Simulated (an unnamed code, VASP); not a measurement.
# Si18O35 (V_O (F centre)) in two plane-wave programs

Aim: how closely do two programs agree when they are given the same cell, functional and k mesh? The cell is taken from a series of runs on this material, whose earlier steps may have relaxed or scaled it; both programs get it as it stands.

Method: plane waves, with VASP 6.6.1 beside it; single point at PBE, in the unnamed code.

## Step 1: The structure

The cell holds 53 atoms: 18 Si and 35 O. Its edges and angles: a = 8.697 Å, b = 8.697 Å, c = 11.019 Å, α = 90.0°, β = 90.0°, γ = 120.0°. It derives from SiO2 (SiO2 (P3_121)). Nearest the centre at fractional (0.480, 0.373, 0.560): Si11 at 1.61 Å, Si17 at 1.67 Å, O38 at 2.61 Å, O26 at 2.64 Å, O28 at 2.68 Å, O41 at 2.68 Å, O37 at 2.70 Å, O49 at 2.73 Å.

Structure file:

```xyz
53
Lattice="7.5315 4.3483 0.0000 -7.5315 4.3483 0.0000 0.0000 0.0000 11.0190" Properties=species:S:1:pos:R:3 pbc="T T T"
Si   -5.1271    4.3138    1.8022
Si   -0.0853    4.3540    1.7987
Si    4.9195    4.3309    1.7925
Si   -1.2400    2.0478    3.6744
Si   -3.7260    6.4197    3.6267
Si    1.3306    6.4588    3.7008
Si   -3.7321    2.3185    0.0081
Si    1.3483    2.2396    0.0023
Si   -1.2022    6.6340    0.0487
Si   -5.1175    4.3074    7.3655
Si   -0.0818    4.3173    7.3621
Si    4.9390    4.3800    7.3614
Si   -1.2371    2.0757    9.1535
Si   -3.6619    6.4003    9.1894
Si    1.3428    6.4195    9.2234
Si   -3.6849    2.2361    5.4889
Si    1.3007    2.2406    5.5422
Si   -1.2010    6.5999    5.5529
O     1.3933    1.0940    1.1231
O    -1.0398    5.4871    1.1592
O     3.9478    5.4168    1.1060
O    -4.2417    5.0457    2.9589
O     0.8325    5.0295    3.0166
O     5.8778    4.9983    2.9709
O    -2.2674    2.5688    4.7597
O     2.7628    2.5269    4.8494
O     0.2250    6.8487    4.7943
O     0.2813    1.8181    4.3504
O    -2.2812    6.1484    4.3302
O     2.7510    6.1252    4.3354
O    -1.0464    3.2212    2.5012
O     3.9954    3.2464    2.5603
O     1.4647    7.5787    2.4991
O    -4.1712    3.6182    0.6833
O     0.8409    3.6794    0.6622
O     5.8985    3.6658    0.7055
O     1.4445    1.1355    6.6843
O    -1.0675    5.4503    6.6896
O     3.9066    5.4734    6.6198
O    -4.2025    4.9901    8.4790
O     0.7812    5.0446    8.4934
O     5.8206    5.0785    8.4656
O    -2.2770    2.5172   10.2738
O     2.7175    2.5427   10.2790
O     0.2847    6.9100   10.2910
O     0.2238    1.7764    9.8496
O    -2.2754    6.1388    9.9357
O     2.8034    6.1499    9.8853
O    -1.0807    3.2675    8.0895
O     3.9733    3.2492    8.0089
O     1.4543    7.6017    8.0960
O    -4.1454    3.6434    6.2214
O     5.8046    3.6774    6.2259
```

## Step 2: unnamed code: relaxation, PBE

The unnamed code runs on its default PAW (the set named soft_2) files.

This run makes the geometry at which the two programs are then compared.

Contents of input.yaml:

```yaml
crystal:
  lattice:
    - [7.53154114, 4.3483373, 0.0]
    - [-7.53154114, 4.3483373, 0.0]
    - [0.0, 0.0, 5.50947604]
  atoms:
    - { symbol: Si, position: [0.15886244, 0.84113756, 0.33333333] }
    - { symbol: Si, position: [0.49219578, 0.50780422, 0.33333333] }
    - { symbol: Si, position: [0.82552911, 0.17447089, 0.33333333] }
    - { symbol: Si, position: [0.15886244, 0.31772489, 0.66666667] }
    - { symbol: Si, position: [0.49219578, 0.98439156, 0.66666667] }
    - { symbol: Si, position: [0.82552911, 0.65105822, 0.66666667] }
    - { symbol: Si, position: [0.01560844, 0.50780422, 0.0] }
    - { symbol: Si, position: [0.34894178, 0.17447089, 0.0] }
    - { symbol: Si, position: [0.68227511, 0.84113756, 0.0] }
    - { symbol: O, position: [0.22337771, 0.0322577, 0.20531606] }
    - { symbol: O, position: [0.55671104, 0.69892437, 0.20531606] }
    - { symbol: O, position: [0.89004437, 0.36559103, 0.20531606] }
    - { symbol: O, position: [0.30107563, 0.85778667, 0.53864939] }
    - { symbol: O, position: [0.63440897, 0.52445334, 0.53864939] }
    - { symbol: O, position: [0.9677423, 0.19112001, 0.53864939] }
    - { symbol: O, position: [0.14221333, 0.44328896, 0.87198273] }
    - { symbol: O, position: [0.47554666, 0.10995563, 0.87198273] }
    - { symbol: O, position: [0.80887999, 0.77662229, 0.87198273] }
    - { symbol: O, position: [0.22337771, 0.19112001, 0.79468394] }
    - { symbol: O, position: [0.55671104, 0.85778667, 0.79468394] }
    - { symbol: O, position: [0.89004437, 0.52445334, 0.79468394] }
    - { symbol: O, position: [0.30107563, 0.44328896, 0.46135061] }
    - { symbol: O, position: [0.63440897, 0.10995563, 0.46135061] }
    - { symbol: O, position: [0.9677423, 0.77662229, 0.46135061] }
    - { symbol: O, position: [0.14221333, 0.69892437, 0.12801727] }
    - { symbol: O, position: [0.47554666, 0.36559103, 0.12801727] }
    - { symbol: O, position: [0.80887999, 0.0322577, 0.12801727] }
  supercell: [1, 1, 2]
  defects: [{ vacancy: 52 }]
basis:
  ecutwfc: 420
  xc_grid: 2
hamiltonian:
  xc: pbe
kpoints:
  mp_grid: { grid: [1, 1, 1] }
scf:
  occupations: { method: fermi_dirac, width: 0.01 }
  max_iter: 100
output:
  forces: true
  charged_corrections: { epsilon: [2.43, 2.43, 2.45], static_epsilon: [4.56, 4.56, 4.79] }
relax:
  f_tol: 0.01
  max_steps: 80
  random_displacement: { amplitude: 0.05, seed: 7 }
checkpoint:
  write: "../q0.relax_smeared.run"
  compress: false
  write_wavefunctions: true
  write_every: 100000
```

Launch:

```bash
> dft run input.yaml --threads 4 --pin off --max-ram 7536MiB --backend cpu --events-out ev --progress --plain --runs-dir out
```

Numbers of over 12 decimals in the logs are rounded to 6 here.

Output:

```text
Engine: dft, x86_64-unknown-linux-gnu
Pseudopotentials: kind: paw
Pseudopotential: Si, paw, valence charge 4, recommended cutoff 420 eV (normal), Si.paw
Pseudopotential: O, paw, valence charge 6, recommended cutoff 420 eV (normal), O.paw
Functional definition: PBE
  parameter kappa = 0.804
  parameter beta = 0.066725
  exchange = pbe_x(kappa = kappa, mu = beta*pi^2/3)
  correlation = pbe_c(beta = beta)
Crystal: 53 atoms, lattice volume = 721.734 Å³
Basis set: ecut = 420 eV, 14155 PW (Γ), exchange–correlation on 120×120×150 points (8 copies of the dense FFT grid, shifted against one another)
Bands: 194, of which v1, the nominal top of the filled ones, is band 141 counted from 1 (140 counted from 0)
Symmetry: 1 space group operations
k-points: 1
Non-local potential: Si, projectors of the file, l = 0: 2, l = 1: 2, l = 2: 2
Non-local potential: O, projectors of the file, l = 0: 2, l = 1: 2, l = 2: 1
PAW form: soft (Blöchl's): semilocal exchange-correlation on the pseudo side does not see the compensation charge
PAW one-centre angular grid: Si, 110 points (default); XC on 64 Gauss nodes
PAW one-centre angular grid: O, 110 points (default); XC on 64 Gauss nodes
Initial density: superposition of atomic densities (neutral atoms: chi_scale 0, normalization atom), corrected by the library's trained network
Initial wavefunctions: pseudopotential atomic-orbital guess
Functional: x = pbe(κ = 0.804, μ = 0.219515), c = pbe(β = 0.066725)
SCF iter   1: F=—  HF=-31360.682193 eV  |F-HF|=—  |Δ(HF+E_count)|=         —  Δρ=2.08e-3  dr2=3.93e-2  ethr=1.77e-3  ⟨swp⟩=6.0  Hψ=945  notcnv=0  defer=23
preconditioner: auto → Resta (q_TF=auto, 2.333 Å⁻¹)  ε∞=3.0  [insulator: Δε(μ)=3.869 eV  Ē_g=16.375 eV  σ=0.010 eV  W_gap=1.00  n_scr=158 (ndim 8)  ℏωp=23.2 eV  f_vac=0.144  D(μ)=0.00/eV (n_scr^D=0)  ε∞_Penn≈3.0]
SCF iter   2: F=—  HF=-31360.685022 eV  |F-HF|=—  |Δ(HF+E_count)|=   2.83e-3  Δρ=9.42e-4  dr2=7.70e-3  ethr=1.39e-5  ⟨swp⟩=3.0  Hψ=337  notcnv=0  defer=48
SCF iter   3: F=—  HF=-31360.687246 eV  |F-HF|=—  |Δ(HF+E_count)|=   2.22e-3  Δρ=3.81e-4  dr2=1.78e-3  ethr=2.73e-6  ⟨swp⟩=2.0  Hψ=248  notcnv=0  defer=48
SCF iter   4: F=—  HF=-31360.688082 eV  |F-HF|=—  |Δ(HF+E_count)|=   8.37e-4  Δρ=1.28e-4  dr2=1.26e-4  ethr=6.30e-7  ⟨swp⟩=2.0  Hψ=257  notcnv=0  defer=48
SCF iter   5: F=—  HF=-31360.688150 eV  |F-HF|=—  |Δ(HF+E_count)|=   6.71e-5  Δρ=6.92e-5  dr2=2.60e-5  ethr=4.45e-8  ⟨swp⟩=2.0  Hψ=278  notcnv=0  defer=48
SCF iter   6: F=—  HF=-31360.688150 eV  |F-HF|=—  |Δ(HF+E_count)|=   5.94e-7  Δρ=1.98e-5  dr2=2.51e-6  ethr=9.20e-9  ⟨swp⟩=2.0  Hψ=286  notcnv=0  defer=48
SCF iter   7: F=-31360.688152 eV  HF=-31360.688152 eV  |F-HF|=1.94e-7  |Δ(HF+E_count)|=   1.53e-6  Δρ=5.21e-6  dr2=2.54e-7  ethr=8.87e-10  ⟨swp⟩=4.0  Hψ=577  notcnv=0
SCF 1 converged in 7 iterations: F = -31360.688152 eV  dr2 = 2.54e-7
  greatest PAW one-centre occupation: 0.866 electrons in one spin orbital (limit 2), on the O atom at site 24 (counted from 0), in its partial waves of l = 0
relax step   1: F+E_penalty+E_count = -31360.68815193 eV  Δ(F+E_penalty+E_count) = +0.000e0 eV  max|allowed force component| = 3.967e0 eV/Å  Δτ_max = 0.0000 Å  (7 SCF iters, dr2 threshold 2.50e-6 eV, accepted)
Initial density: handed on by an earlier stage of this run
Initial wavefunctions: those handed on with the density
iter 1 solved again at ethr=1.33e-4 eV; its pass at ethr=3.10e-3 eV (dr2=3.74e-1 eV) is discarded
SCF iter   1: F=—  HF=-31362.157246 eV  |F-HF|=—  |Δ(HF+E_count)|=         —  Δρ=9.28e-3  dr2=3.85e-1  ethr=1.33e-4  ⟨swp⟩=2.0  Hψ=897  notcnv=0  defer=41
preconditioner: auto → Resta (q_TF=auto, 2.333 Å⁻¹)  ε∞=3.0  [insulator: Δε(μ)=4.693 eV  Ē_g=16.342 eV  σ=0.010 eV  W_gap=1.00  n_scr=158 (ndim 8)  ℏωp=23.2 eV  f_vac=0.143  D(μ)=0.00/eV (n_scr^D=0)  ε∞_Penn≈3.0]
SCF iter   2: F=—  HF=-31362.095831 eV  |F-HF|=—  |Δ(HF+E_count)|=   6.14e-2  Δρ=4.82e-3  dr2=1.01e-1  ethr=1.33e-4  ⟨swp⟩=3.0  Hψ=261  notcnv=0  defer=41
SCF iter   3: F=—  HF=-31362.091344 eV  |F-HF|=—  |Δ(HF+E_count)|=   4.49e-3  Δρ=1.50e-3  dr2=1.15e-2  ethr=3.57e-5  ⟨swp⟩=3.0  Hψ=263  notcnv=0  defer=49
SCF iter   4: F=—  HF=-31362.090226 eV  |F-HF|=—  |Δ(HF+E_count)|=   1.12e-3  Δρ=3.70e-4  dr2=1.06e-3  ethr=4.09e-6  ⟨swp⟩=2.0  Hψ=290  notcnv=0  defer=49
SCF iter   5: F=—  HF=-31362.090556 eV  |F-HF|=—  |Δ(HF+E_count)|=   3.30e-4  Δρ=1.12e-4  dr2=1.00e-4  ethr=3.77e-7  ⟨swp⟩=2.0  Hψ=277  notcnv=0  defer=49
SCF iter   6: F=-31362.090600 eV  HF=-31362.090612 eV  |F-HF|=1.23e-5  |Δ(HF+E_count)|=   5.54e-5  Δρ=7.34e-5  dr2=3.11e-5  ethr=3.55e-8  ⟨swp⟩=2.0  Hψ=602  notcnv=0
SCF 2 converged in 6 iterations: F = -31362.090600 eV  dr2 = 3.11e-5
  greatest PAW one-centre occupation: 0.863 electrons in one spin orbital (limit 2), on the O atom at site 41 (counted from 0), in its partial waves of l = 0
[...]
atom  10  O     -0.00077054    -0.00159243    -0.00066054
  atom  11  O     -0.00067139    -0.00012880    -0.00051565
  atom  12  O     -0.00021242    -0.00171133    -0.00005169
  atom  13  O     -0.00063483    -0.00279499    -0.00150692
  atom  14  O     -0.00133313    -0.00156153    -0.00233044
  atom  15  O     -0.00027224    -0.00188003    -0.00077638
  atom  16  O     -0.00073413    -0.00140183    -0.00057795
  atom  17  O      0.00321896    -0.00142995    -0.00313144
  atom  18  O      0.00030976     0.00213190    -0.00245251
  atom  19  O     -0.00350810    -0.00023433    -0.00205417
  atom  20  O      0.00043726    -0.00096606     0.00080850
  atom  21  O     -0.00186020    -0.00006151    -0.00020444
  atom  22  O     -0.00117884    -0.00098525    -0.00026790
  atom  23  O      0.00025866     0.00089109    -0.00016481
  atom  24  O     -0.00087036    -0.00092435     0.00030540
  atom  25  O      0.00012550     0.00068263     0.00026599
  atom  26  O     -0.00017046    -0.00053089     0.00050397
  atom  27  O     -0.00086674    -0.00041466     0.00069983
  atom  28  Si    -0.00169320    -0.00084560     0.00014386
  atom  29  Si     0.00339491    -0.00115545    -0.00145316
  atom  30  Si    -0.00233198    -0.00183806     0.00181221
  atom  31  Si     0.00101974     0.00278941    -0.00205985
  atom  32  Si     0.00076043     0.00109580    -0.00238828
  atom  33  Si     0.00043859    -0.00171441    -0.00338043
[...]
atom  46  O      0.00090250     0.00062324     0.00043521
  atom  47  O      0.00074514    -0.00003919    -0.00027600
  atom  48  O      0.00208810    -0.00067205     0.00344301
  atom  49  O     -0.00140939     0.00108994     0.00192246
  atom  50  O     -0.00027826     0.00097448     0.00141683
  atom  51  O     -0.00122792     0.00041056     0.00031111
  atom  52  O      0.00069532     0.00182878    -0.00062140
  atom  53  O     -0.00041619     0.00115631     0.00107283
  max |Σ_I F_I| component: 1.32e-5 eV/Å
--- Band table (eV) ---
  k-point 0: bands = [... 137 lower, 1.8254, 1.8977, 1.9246, 2.3089, 7.7381, 8.5475, 8.7580, 9.0146, ... 49 higher]
--- Relaxed structure (8 steps of the walk, 8 accepted, 0 SCFs on fresh bases) ---
  F+E_penalty+E_count = -31363.15113613 eV   max|allowed force component| = 4.183e-3 eV/Å
  atoms:
    - { symbol: Si, position: [0.163363, 0.840914, 0.166627] }
    - { symbol: Si, position: [0.488374, 0.506137, 0.165373] }
    - { symbol: Si, position: [0.831353, 0.170287, 0.167930] }
    - { symbol: Si, position: [0.159469, 0.325055, 0.335416] }
    - { symbol: Si, position: [0.496709, 1.004621, 0.340043] }
    - { symbol: Si, position: [0.822289, 0.656361, 0.330111] }
    - { symbol: Si, position: [0.025666, 0.509321, -0.00150295] }
    - { symbol: Si, position: [0.345569, 0.172510, 0.000706331] }
    - { symbol: Si, position: [0.677279, 0.835187, -0.00105022] }
    - { symbol: O, position: [0.216707, 0.028421, 0.100882] }
    - { symbol: O, position: [0.549076, 0.696246, 0.101896] }
    - { symbol: O, position: [0.903631, 0.360582, 0.099640] }
    - { symbol: O, position: [0.306082, 0.878096, 0.274231] }
    - { symbol: O, position: [0.630077, 0.525283, 0.269002] }
    - { symbol: O, position: [0.971799, 0.183867, 0.271866] }
    - { symbol: O, position: [0.135200, 0.462151, 0.421897] }
    - { symbol: O, position: [0.487436, 0.141987, 0.438177] }
    - { symbol: O, position: [0.813764, 0.804038, 0.415588] }
    - { symbol: O, position: [0.235003, 0.222450, 0.417455] }
    - { symbol: O, position: [0.546186, 0.871530, 0.411438] }
    - { symbol: O, position: [0.871207, 0.531161, 0.411307] }
    - { symbol: O, position: [0.296984, 0.439519, 0.227934] }
    - { symbol: O, position: [0.644065, 0.116920, 0.235434] }
    - { symbol: O, position: [0.967069, 0.761925, 0.224834] }
    - { symbol: O, position: [0.154181, 0.698155, 0.066421] }
    - { symbol: O, position: [0.473659, 0.363665, 0.063871] }
    - { symbol: O, position: [0.808101, 0.022688, 0.066829] }
    - { symbol: Si, position: [0.158654, 0.842858, 0.669895] }
    - { symbol: Si, position: [0.486638, 0.465278, 0.649535] }
    - { symbol: Si, position: [0.820543, 0.165408, 0.670090] }
    - { symbol: Si, position: [0.163002, 0.317504, 0.829726] }
    - { symbol: Si, position: [0.490916, 0.986122, 0.835300] }
    - { symbol: Si, position: [0.820398, 0.639690, 0.828313] }
    - { symbol: Si, position: [0.00734566, 0.508893, 0.500771] }
    - { symbol: Si, position: [0.363873, 0.201013, 0.516934] }
    - { symbol: Si, position: [0.673649, 0.831154, 0.497320] }
    - { symbol: O, position: [0.231713, 0.035954, 0.606459] }
    - { symbol: O, position: [0.549802, 0.648231, 0.572129] }
    - { symbol: O, position: [0.887542, 0.348507, 0.594598] }
    - { symbol: O, position: [0.299991, 0.856862, 0.772326] }
    - { symbol: O, position: [0.641471, 0.503466, 0.751402] }
    - { symbol: O, position: [0.966531, 0.193038, 0.772478] }
[...]
- { symbol: O, position: [0.220779, 0.188144, 0.897481] }
    - { symbol: O, position: [0.557921, 0.860717, 0.896475] }
    - { symbol: O, position: [0.895639, 0.525457, 0.898427] }
    - { symbol: O, position: [0.305915, 0.427793, 0.722819] }
    - { symbol: O, position: [0.632343, 0.116255, 0.733625] }
    - { symbol: O, position: [0.967327, 0.780060, 0.733163] }
    - { symbol: O, position: [0.135418, 0.694101, 0.570764] }
    - { symbol: O, position: [0.791118, 0.0010586, 0.584265] }
```

Wall time 7.6 s (4 threads of AMD EPYC 9R45 (Zen 5), shared host); peak memory 0.83 GiB.

(Part 1 of 3 ends here.)

[Lines on the potential files, build, host, timing and source positions are cut from VASP's logs without a mark.]

[Logs are printed without paths, hosts, clocks, repeated set-up lines and the standing remarks that a program may print on its own settings, such as how far it seeks lower states.]

[Hosts, paths, dates, database ids (printed as entryN), source tags and the programs' standing remarks are cut or masked in the printed files.]
